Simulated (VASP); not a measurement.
```
CELL_PARAMETERS angstrom
      2.86000     0.00000     0.00000
      0.00000     2.86000     0.00000
      0.00000     0.00000     2.86000
ATOMIC_POSITIONS crystal
  Al 0.50581 0.48672 0.49943
  Co 0.99419 0.01328 0.00057
```

All values below come from PBE GGA, VASP's PBE PAW potentials (set 64) (plane waves; VASP). Numerical set-up: 300 eV cut-off, 12×12×12 Γ-centred mesh, Gaussian smearing of 0.27 eV, potentials Al Co.

At this cut-off the stress carries a Pulay error, which pulls relaxed volumes low.

Question: Give the force on each atom (eV/Å).

Answer: 
```csv
atom,Fx,Fy,Fz
Al1,-0.240,0.540,0.024
Co2,0.240,-0.540,-0.024
```

Question: Give the stress tensor in GPa (positive for a compressed cell).

Answer: 
```
-0.76  -0.41  -0.02
-0.41  -1.03   0.04
-0.02   0.04  -0.70
```
The pressure is its mean diagonal, -0.83 GPa.

The structure is a typed CoAl crystal. The cell was not relaxed at this level, atoms are displaced from their ideal sites. The run is not spin-polarised, so no magnetic state was tried.
